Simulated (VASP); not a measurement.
# A VASP study of AlSiGeN (BLYP): structure first, properties next, part 2 of 4

What structure does AlSiGeN take at this level, and what are its properties? The cell is invented: it takes the structure of a Materials Project entry for AlSiCN (space group 156 there), with some of its atoms replaced by other elements, volume scaled by an estimate. It may not be a known or stable phase. The atoms of the start are displaced at random from the sites of a P3m1 cell.

VASP 6.6.1; BLYP; plane waves and PAW (Ge_d, Si, Al, N); invented cell.

Still holding for the runs below: The k-mesh is coarse for a metal.

So far. Step 2 (Rough relaxation of the start cell): It ends with a largest force of 0.020 eV/Å and a pressure of -0.02 GPa.

### 3. Relaxing cell and atoms (BLYP)

Properties are meant for the cell that this level of theory prefers, so cell and atoms are relaxed first (ISIF = 3) until forces and stress are small; EDIFFG sets the threshold.

Input file INCAR:

```
SYSTEM = AlSiGeN
PREC = Accurate
ENCUT = 520
EDIFF = 1E-06
NELM = 100
ISMEAR = -1
SIGMA = 0.05
LREAL = .FALSE.
ALGO = Normal
GGA = B5
ALDAX = 1
AGGAX = 1
AGGAC = 1
ALDAC = 0
NBANDS = 19
LORBIT = 11
LWAVE = .FALSE.
LCHARG = .FALSE.
KPAR = 2
IBRION = 2
NSW = 60
ISIF = 3
EDIFFG = -0.01
```

Input file POSCAR:

```
AlSiGeN
1.0
    3.5873995331     -0.0006874466     -0.0001632399
   -1.7942929613      3.1051194911      0.0009476002
   -0.0009993593      0.0010393273      5.9303746791
Ge Si Al N
1 1 1 1
Direct
    0.6664031676      0.3302422426      0.1217017703
    0.9996719931      0.9973236623      0.9444480943
    0.6664996458      0.3339417158      0.5477735362
    0.9995711935      0.9996513792      0.6350065991
```

Input file KPOINTS:

```
Automatic mesh
0
Gamma
7 7 4
0 0 0
```

PAW data sets: Ge_d, Si, Al and N (PBE family, release 64).

Launch:

```sh
$ mpirun -np 2 vasp_std
```

Log:

```text
[banner, memory and clock lines left out]
running    2 mpi-ranks, on    1 nodes
 distrk:  each k-point on    1 cores,    2 groups
 distr:  one band on    1 cores,    1 groups

 POSCAR found type information on POSCAR GeSiAlN
 POSCAR found :  4 types and       4 ions
 [... a notice as in an earlier step ...]

 LDA part: xc-table for (Slater(with rela. corr.)+VWN5), standard interpolation
 POSCAR, INCAR and KPOINTS ok, starting setup
 FFT: planning ... GRIDC
 FFT: planning ... GRID_SOFT
 FFT: planning ... GRID
 WAVECAR not read
 entering main loop
       N       E                     dE             d eps       ncg     rms          rms(c)
DAV:   1     0.185161547343E+03    0.18516E+03   -0.12554E+04  4356   0.248E+03
DAV:   2     0.521731096902E+01   -0.17994E+03   -0.17191E+03  4001   0.591E+02
DAV:   3    -0.218970811954E+02   -0.27114E+02   -0.26754E+02  4464   0.133E+02
DAV:   4    -0.229945518378E+02   -0.10975E+01   -0.10950E+01  4812   0.288E+01
DAV:   5    -0.230164114590E+02   -0.21860E-01   -0.21856E-01  4618   0.448E+00    0.948E+00
DAV:   6    -0.205750757174E+02    0.24413E+01   -0.13649E+01  4220   0.178E+01    0.437E+00
DAV:   7    -0.204622622895E+02    0.11281E+00   -0.12023E+00  4241   0.738E+00    0.250E+00
DAV:   8    -0.204409331686E+02    0.21329E-01   -0.38052E-01  4940   0.389E+00    0.693E-01
DAV:   9    -0.204340088686E+02    0.69243E-02   -0.72350E-02  4409   0.174E+00    0.256E-01
DAV:  10    -0.204349477633E+02   -0.93889E-03   -0.74634E-03  4580   0.570E-01    0.649E-02
DAV:  11    -0.204349956607E+02   -0.47897E-04   -0.29800E-04  4652   0.147E-01    0.388E-02
DAV:  12    -0.204350184510E+02   -0.22790E-04   -0.39499E-05  4417   0.512E-02    0.126E-02
DAV:  13    -0.204350212198E+02   -0.27688E-05   -0.48136E-06  4273   0.183E-02    0.317E-03
DAV:  14    -0.204350213870E+02   -0.16717E-06   -0.45766E-07  2805   0.472E-03
   1 F= -.20435021E+02 E0= -.20434041E+02  d E =-.204350E+02
 curvature:   0.00 expect dE= 0.000E+00 dE for cont linesearch  0.000E+00
 trial: gam= 0.00000 g(F)=  0.986E-03 g(S)=  0.131E-02 ort = 0.000E+00 (trialstep = 0.100E+01)
 search vector abs. value=  0.230E-02
 bond charge predicted
       N       E                     dE             d eps       ncg     rms          rms(c)
DAV:   1    -0.204428563374E+02   -0.78351E-02   -0.15591E-01  4978   0.553E+00    0.502E-01
DAV:   2    -0.204376267558E+02    0.52296E-02   -0.15360E-02  5039   0.163E+00    0.241E-01
DAV:   3    -0.204363090786E+02    0.13177E-02   -0.22787E-03  5361   0.654E-01    0.910E-02
DAV:   4    -0.204360590123E+02    0.25007E-03   -0.27975E-04  5192   0.135E-01    0.327E-02
DAV:   5    -0.204360391561E+02    0.19856E-04   -0.36378E-05  5203   0.685E-02    0.161E-02
DAV:   6    -0.204360372548E+02    0.19013E-05   -0.88388E-06  5006   0.357E-02    0.355E-03
DAV:   7    -0.204360369966E+02    0.25822E-06   -0.15185E-06  2115   0.153E-02
   2 F= -.20436037E+02 E0= -.20435057E+02  d E =-.101561E-02
[...]
3 F= -.20436051E+02 E0= -.20435071E+02  d E =-.102983E-02
[...]
4 F= -.20436261E+02 E0= -.20435285E+02  d E =-.209506E-03
[...]
5 F= -.20436265E+02 E0= -.20435288E+02  d E =-.213454E-03
 curvature:  -0.52 expect dE=-0.168E-04 dE for cont linesearch -0.150E-09
 trial: gam= 0.04844 g(F)=  0.189E-04 g(S)=  0.138E-04 ort = 0.415E-06 (trialstep = 0.955E+00)
 search vector abs. value=  0.341E-04
 bond charge predicted
       N       E                     dE             d eps       ncg     rms          rms(c)
DAV:   1    -0.204363334973E+02   -0.68779E-04   -0.32387E-03  5741   0.593E-01    0.475E-02
DAV:   2    -0.204362895521E+02    0.43945E-04   -0.12472E-04  4988   0.142E-01    0.220E-02
DAV:   3    -0.204362785572E+02    0.10995E-04   -0.18544E-05  5576   0.578E-02    0.785E-03
DAV:   4    -0.204362768821E+02    0.16751E-05   -0.18182E-06  2994   0.117E-02    0.284E-03
DAV:   5    -0.204362769038E+02   -0.21721E-07   -0.37767E-07  1914   0.792E-03
   6 F= -.20436277E+02 E0= -.20435303E+02  d E =-.122329E-04
 trial-energy change:   -0.000012  1 .order   -0.000013   -0.000031    0.000005
 step:   0.8303(harm=  0.8303)  dis= 0.00041  next Energy=   -20.436278 (dE=-0.136E-04)
 reached required accuracy - stopping structural energy minimisation
```

Run time: 5.4 min. Hardware: 2 MPI ranks of AMD EPYC 7R43, shared host; peak memory 0.51 GiB.

Parts of OUTCAR (step 3):

```text
  LATTYP: Found a triclinic cell.
 ALAT       =     3.5862592186
 B/A-ratio  =     0.9996685205
 C/A-ratio  =     1.6536380928
 COS(alpha) =     0.0002862597
 COS(beta)  =     0.0005002855
 COS(gamma) =     0.4995161172

The static configuration has the point symmetry C_1 .

 Found     99 irreducible k-points:

   k-points           NKPTS =     99   k-points in BZ     NKDIM =     99   number of bands    NBANDS=     19

   dimension x,y,z NGX =    28 NGY =   28 NGZ =   48
   dimension x,y,z NGXF=    56 NGYF=   56 NGZF=   96

   ENCUT  =  520.0 eV  38.22 Ry    6.18 a.u.   6.67  6.67 11.03*2*pi/ulx,y,z

   NELECT =      26.0000    total number of electrons

 E-fermi :   7.0320

 k-point     1 :       0.0000    0.0000    0.0000
  band No.  band energies     occupation
    ...
      8      -0.8991      2.00000
      9       2.9473      2.00000
     10       2.9530      2.00000
     11       4.8114      2.00000
     12       5.8078      2.00000
     13       7.4403      0.00057
     14       7.4440      0.00053
     15      10.5432      0.00000
     16      10.6959      0.00000
     17      10.7109      0.00000
    ...

 k-point     2 :       0.1429   -0.0000    0.0000
  band No.  band energies     occupation
    ...
     10       2.7936      2.00000
     11       4.7168      2.00000
     12       5.5635      2.00000
     13       6.7018      1.99729
     14       6.9180      1.81424
     15      10.0026      0.00000
     16      11.3716      0.00000
     17      11.6946      0.00000
     18      12.2591      0.00000
     19      13.1321      0.00000

  Total        0.0131155      0.0170964      0.0196416      0.0007364     -0.0007082      0.0005587
  in kB        0.3166184      0.4127203      0.4741630      0.0177784     -0.0170957      0.0134876
  external PRESSURE =       0.4011672 kB  Pullay stress =       0.0000000 kB

  energy-cutoff  :      520.00
  volume of cell :       66.37
      direct lattice vectors                 reciprocal lattice vectors
     3.597811213 -0.000436673 -0.000190565     0.277966260  0.160583985  0.000028834
    -1.799281666  3.114504682  0.000807567     0.000038970  0.321100866 -0.000040650
    -0.001047724  0.000749993  5.923299466     0.000008937 -0.000038612  0.168824832

 POSITION                                       TOTAL-FORCE (eV/Angst)
 -----------------------------------------------------------------------------------
      1.80267      1.02917      0.71701        -0.003488      0.005762      0.005590
      1.80077      3.10732      5.60131        -0.002612      0.004817     -0.004679
      1.79704      1.03872      3.24171         0.003430     -0.007413     -0.001912
      1.79741      3.11322      3.76257         0.002670     -0.003166      0.001000
 -----------------------------------------------------------------------------------
    total drift:                               -0.000072      0.000333      0.000867

  FREE ENERGIE OF THE ION-ELECTRON SYSTEM (eV)
  ---------------------------------------------------
  free  energy   TOTEN  =       -20.4362769038 eV

  energy  without entropy=      -20.4343296347  energy(sigma->0) =      -20.43530327

 total charge
# of ion       s       p       d       tot
------------------------------------------
    1        1.128   1.472  10.032  12.632
    2        0.744   0.940   0.000   1.684
    3        0.365   0.294   0.000   0.660
    4        1.239   2.457   0.000   3.695
--------------------------------------------------
tot          3.476   5.162  10.032  18.670

[... 2 parts as in an earlier step ...]

[... 7 further parts left out ...]
```

The steps of the relaxation:

```csv
step,energy less that of the first step (eV),largest force (eV/Å),pressure (GPa),volume (Å³)
1,0.0000,0.1230,0.40,66.05
2,-0.0010,0.0619,-0.15,66.45
3,-0.0010,0.0523,-0.09,66.41
4,-0.0012,0.0134,-0.02,66.40
5,-0.0012,0.0128,-0.04,66.40
6,-0.0013,0.0088,0.04,66.37
```

```csv
cell as run,before,after,change
a (Å),3.587,3.598,+0.3 %
b (Å),3.586,3.597,+0.3 %
c (Å),5.930,5.923,-0.1 %
γ (°),120.03,120.02,-0.0 %
volume (Å³/atom),16.51,16.59,+0.5 %
```

Final coordinates:

```
Ge Si Al N
1.0
     3.59781   -0.00044   -0.00019
    -1.79928    3.11450    0.00081
    -0.00105    0.00075    5.92330
Ge Si Al N
1 1 1 1
Direct
  0.66637 0.33051 0.12103
  0.99970 0.99760 0.94554
  0.66641 0.33347 0.54726
  0.99966 0.99958 0.63511
```

Numbers from this step:

```yaml
irreducible_k_points: 99
free_energy_toten: -20.44 eV
energy_at_zero_smearing: -20.44 eV
fermi_energy: 7.032 eV
pressure: 0.04012 GPa
scf_cycles_over_all_ionic_steps: 40
```

It ends with a largest force of 0.009 eV/Å and a pressure of 0.04 GPa.

### 4. Single point with fields (BLYP)

A single point on the relaxed cell gives a clean self-consistent state, with density, ELF and potential written out.

INCAR: that of step 3 with these lines changed.

```diff
@@ -17,7 +17,5 @@
 LWAVE = .FALSE.
-LCHARG = .FALSE.
-KPAR = 2
-IBRION = 2
-NSW = 60
-ISIF = 3
-EDIFFG = -0.01
+LCHARG = .TRUE.
+ISIF = 2
+LELF = .TRUE.
+LVHAR = .TRUE.
```

Input file POSCAR:

```
AlSiGeN
1.0
    3.5978112134     -0.0004366730     -0.0001905650
   -1.7992816656      3.1145046823      0.0008075674
   -0.0010477238      0.0007499925      5.9232994656
Ge Si Al N
1 1 1 1
Direct
    0.6663713559      0.3305081844      0.1210252945
    0.9997011946      0.9976041118      0.9455360730
    0.6664112613      0.3334706378      0.5472575936
    0.9996621882      0.9995760659      0.6351110388
```

KPOINTS is that of step 3.

Launch:

```sh
$ mpirun -np 2 vasp_std
```

Log:

```text
[banner, memory and clock lines left out]
running    2 mpi-ranks, on    1 nodes
 distrk:  each k-point on    2 cores,    1 groups
 distr:  one band on    1 cores,    2 groups

 POSCAR found type information on POSCAR GeSiAlN
 POSCAR found :  4 types and       4 ions
 [... a notice as in an earlier step ...]

 LDA part: xc-table for (Slater(with rela. corr.)+VWN5), standard interpolation
|                                                                             |
|           W    W    AA    RRRRR   N    N  II  N    N   GGGG   !!!           |
|           W    W   A  A   R    R  NN   N  II  NN   N  G    G  !!!           |
|           W    W  A    A  R    R  N N  N  II  N N  N  G       !!!           |
|           W WW W  AAAAAA  RRRRR   N  N N  II  N  N N  G  GGG   !            |
|           WW  WW  A    A  R   R   N   NN  II  N   NN  G    G                |
|           W    W  A    A  R    R  N    N  II  N    N   GGGG   !!!           |
|                                                                             |
|     The number of bands has been changed from the values supplied in        |
|     The orbitals not found in the WAVECAR file will be initialized with     |
|     random numbers, which is usually adequate. For correlated               |
|     calculations, however, you should redo the groundstate calculation.     |
|     I found NBANDS = 19. Now, NBANDS = 20.                                  |
|                                                                             |

 POSCAR, INCAR and KPOINTS ok, starting setup
 FFT: planning ... GRIDC
 FFT: planning ... GRID_SOFT
 FFT: planning ... GRID
 WAVECAR not read
 entering main loop
       N       E                     dE             d eps       ncg     rms          rms(c)
DAV:   1     0.186128678426E+03    0.18613E+03   -0.12314E+04  4752   0.234E+03
DAV:   2     0.573450461762E+01   -0.18039E+03   -0.17164E+03  4268   0.606E+02
DAV:   3    -0.218375690887E+02   -0.27572E+02   -0.27240E+02  4648   0.128E+02
DAV:   4    -0.229804515416E+02   -0.11429E+01   -0.11409E+01  4912   0.285E+01
DAV:   5    -0.230064432633E+02   -0.25992E-01   -0.25990E-01  4944   0.474E+00    0.947E+00
DAV:   6    -0.205794567385E+02    0.24270E+01   -0.12882E+01  4532   0.170E+01    0.437E+00
DAV:   7    -0.204634886108E+02    0.11597E+00   -0.11716E+00  4552   0.710E+00    0.250E+00
DAV:   8    -0.204408792328E+02    0.22609E-01   -0.33743E-01  5160   0.361E+00    0.673E-01
DAV:   9    -0.204353539130E+02    0.55253E-02   -0.58472E-02  4624   0.158E+00    0.252E-01
DAV:  10    -0.204362749668E+02   -0.92105E-03   -0.63101E-03  4808   0.508E-01    0.635E-02
DAV:  11    -0.204363209280E+02   -0.45961E-04   -0.27292E-04  4928   0.132E-01    0.374E-02
DAV:  12    -0.204363434798E+02   -0.22552E-04   -0.37736E-05  4688   0.481E-02    0.113E-02
DAV:  13    -0.204363458566E+02   -0.23768E-05   -0.43289E-06  4676   0.153E-02    0.309E-03
DAV:  14    -0.204363460711E+02   -0.21446E-06   -0.42827E-07  3296   0.467E-03
   1 F= -.20436346E+02 E0= -.20435372E+02  d E =-.194726E-02
```

The job ended after 2.5 min (2 MPI ranks; peak memory 0.37 GiB; 4.3 min of CPU time).

OUTCAR, selected parts (step 4):

```text
  LATTYP: Found a triclinic cell.
 ALAT       =     3.5968812297
 B/A-ratio  =     0.9997902746
 C/A-ratio  =     1.6467876551
 COS(alpha) =     0.0001927547
 COS(beta)  =     0.0004226378
 COS(gamma) =     0.4996364880

The static configuration has the point symmetry C_1 .

 Found     99 irreducible k-points:

   k-points           NKPTS =     99   k-points in BZ     NKDIM =     99   number of bands    NBANDS=     20

   ENCUT  =  520.0 eV  38.22 Ry    6.18 a.u.   6.69  6.69 11.01*2*pi/ulx,y,z

   NELECT =      26.0000    total number of electrons

 E-fermi :   7.0319

 k-point     1 :       0.0000    0.0000    0.0000
  band No.  band energies     occupation
    ...
      8      -0.8991      2.00000
      9       2.9474      2.00000
     10       2.9531      2.00000
     11       4.8114      2.00000
     12       5.8078      2.00000
     13       7.4403      0.00057
     14       7.4440      0.00053
     15      10.5431      0.00000
     16      10.6959      0.00000
     17      10.7109      0.00000
    ...

 k-point     2 :       0.1429   -0.0000    0.0000
  band No.  band energies     occupation
    ...
     10       2.7937      2.00000
     11       4.7169      2.00000
     12       5.5635      2.00000
     13       6.7019      1.99729
     14       6.9180      1.81424
     15      10.0026      0.00000
     16      11.3716      0.00000
     17      11.6945      0.00000
     18      12.2590      0.00000
     19      13.1320      0.00000
    ...

  Total        0.0092626      0.0133520      0.0149793      0.0007611     -0.0007341      0.0005780
  in kB        0.2236049      0.3223259      0.3616111      0.0183734     -0.0177213      0.0139535
  external PRESSURE =       0.3025140 kB  Pullay stress =       0.0000000 kB

  energy-cutoff  :      520.00
  volume of cell :       66.37
      direct lattice vectors                 reciprocal lattice vectors
     3.597811213 -0.000436673 -0.000190565     0.277966260  0.160583985  0.000028834
    -1.799281666  3.114504682  0.000807567     0.000038970  0.321100866 -0.000040650
    -0.001047724  0.000749992  5.923299466     0.000008937 -0.000038612  0.168824832

 POSITION                                       TOTAL-FORCE (eV/Angst)
 -----------------------------------------------------------------------------------
      1.80267      1.02917      0.71701        -0.003519      0.005802      0.005627
      1.80077      3.10732      5.60131        -0.002614      0.004811     -0.004527
      1.79704      1.03872      3.24171         0.003427     -0.007422     -0.001903
      1.79741      3.11322      3.76257         0.002705     -0.003191      0.000803
 -----------------------------------------------------------------------------------
    total drift:                               -0.000078      0.000378      0.000689

  FREE ENERGIE OF THE ION-ELECTRON SYSTEM (eV)
  ---------------------------------------------------
  free  energy   TOTEN  =       -20.4363460711 eV

  energy  without entropy=      -20.4343988141  energy(sigma->0) =      -20.43537244

[... 3 parts as in an earlier step ...]

[... 7 further parts left out ...]
```

This step gave:

| Property | Result |
| --- | --- |
| SCF cycles | 14 |
| bands | 20 |
| pressure | 0.03025 GPa |

Valence electrons inside each PAW sphere by angular momentum. Sphere charges, by row:

```csv
atom,s (e),p (e),d (e),tot (e)
Ge1,1.128,1.472,10.03,12.63
Si2,0.744,0.94,0,1.684
Al3,0.365,0.294,0,0.66
N4,1.239,2.457,0,3.695
```

Electrostatic potential energy in the ac plane at fractional y = 0.331, with atoms of Ge and Al within 0.2 Å of it. With pseudopotentials it is smooth inside the atoms' cores, unlike the true potential.

Ten even steps from '_' (-63 eV) to '@' (2 eV), each cell a mean:
```
@@%%%%%%@@@@@@@@%%####%%@@@@
@@%%%%%%@@@@@@@@@@@@@@@@@@@@
@@@@%%%%@@@@@@@@@@@@@@@@@@@@
@@@@@@@@@@@@@@@@@@@@@@@@@@@@
@@@@@@@@@@@@@@@@@@@@@@@@@@@@
@@@@@@@@@@@@@@@@%%%%%%@@@@@@
@@@@@@@@@@@@@@%%######%%%%@@
@@@@@@@@@@@@%%##++--==**%%%%
@@@@@@@@@@@@%%==..____--**%%
@@@@@@@@@@%%##::______..++%%
@@@@@@@@@@%%##::______..++%%
@@@@@@@@@@%%##==..____--**%%
@@@@@@@@@@@@%%##++--==**%%%%
@@@@@@@@@@@@@@%%%%##%%%%@@@@
@@@@@@@@@@@@@@@@@@%%@@@@@@@@
@@@@@@@@@@@@@@@@@@@@@@@@@@@@
@@@@@@@@@@@@@@%%##****%%@@@@
@@@@@@@@@@@@%%++==----++##@@
@@@@@@@@@@@@##==::....--++%%
@@@@@@@@@@%%**--..____::==##
@@@@@@@@@@%%**--..____::++##
@@@@@@@@@@@@##==::..::--**%%
@@@@@@@@@@@@%%**++====**##@@
```
Columns run along a (3.6 Å; values clipped at the 3rd and 97th percentile), rows up along c (5.9 Å). Atoms in or near the plane, at fractional coordinates: Ge at (0.67, 0.12), Al at (0.67, 0.55).

Valence density in the ac plane at fractional y = 0.331, with atoms of Ge and Al within 0.2 Å of it. It is the smooth field of the valence electrons, not physical close to the nuclei.

Values in e/Å³, 23 rows by 14 columns, each cell a mean:
```
 0  0  0  0  0  0  0  0  0  0  0  0  0  0
 0  0  0  0  0  0  0  0  0  0  0  0  0  0
 0  0  0  0  0  0  0  0  0  0  0  0  0  0
 0  0  0  0  0  0  0  0  0  0  0  0  0  0
 0  0  0  0  0  0  0  0  0  0  0  0  0  0
 0  0  0  0  0  0  0  0  0  0  0  0  0  0
 0  0  0  0  0  0  0  0  0  0  0  0  0  0
 0  0  0  0  0  0  0  0  0  0  0  0  0  0
 0  0  0  0  0  0  0  0  0  0  0  0  0  0
 0  0  0  0  0  0  0  0  0  0  0  0  0  0
 0  0  0  0  0  0  0  0  0  0  0  0  0  0
 0  0  0  0  0  0  0  0  0  0  0  0  0  0
 0  0  0  0  0  0  0  0  0  0  0  0  0  0
 0  0  0  0  0  0  0  0  0  0  0  0  0  0
 0  0  0  0  0  0  0  0  0  0  0  0  0  0
 0  0  0  0  0  0  0  0  0  0  0  0  0  0
 0  0  0  0  0  0  0  0  1  1  1  1  0  0
 0  0  0  0  0  0  0  1  3  4  4  2  1  0
 0  0  0  0  0  0  1  3  7 11  9  5  1  0
 0  0  0  0  0  0  1  5 12 17 15  7  2  1
 0  0  0  0  0  0  1  4 11 15 13  7  2  1
 0  0  0  0  0  0  1  2  6  8  7  3  1  1
 0  0  0  0  0  0  0  1  2  3  2  1  1  0
```
Columns run along a (3.6 Å), rows up along c (5.9 Å). Atoms in or near the plane, at fractional coordinates: Ge at (0.67, 0.12), Al at (0.67, 0.55).

ELF in the ac plane at fractional y = 0.331, with atoms of Ge and Al within 0.2 Å of it. It is the smooth field of the valence electrons, not physical close to the nuclei.

Ten even steps from '0' (0.01) to '9' (0.95), each cell a mean:
```
77667775444467
65556665433456
43334443322334
22222221111112
12222111111111
23332211111112
44444332222233
56665553111345
66666663100256
66666652000146
55555441000134
33333332232223
11111235788643
10001358999974
20001479999985
30002578888886
31002566666666
42113455544555
42123454222344
54335553121245
65456653111245
76667764212356
87677765433457
```
Columns run along a (3.6 Å), rows up along c (5.9 Å). Atoms in or near the plane, at fractional coordinates: Ge at (0.67, 0.12), Al at (0.67, 0.55).

In this run the pressure is 0.03 GPa, small enough to go on; single stress components reach 0.04 GPa.

[end of part 2 of 4]

[Lines on the potential files, build, host, timing and source positions are cut from VASP's logs without a mark.]

[Logs are printed without paths, hosts, clocks, repeated set-up lines and the standing remarks that a program may print on its own settings, such as how far it seeks lower states.]

[Hosts, paths, dates, database ids (printed as entryN), source tags and the programs' standing remarks are cut or masked in the printed files.]

[A measured line is paired with the nearest computed mode of its activity, which favours agreement.]

[In band tables of VASP the shares of atoms and orbitals are scaled to a sum of 1 inside the atoms' spheres.]
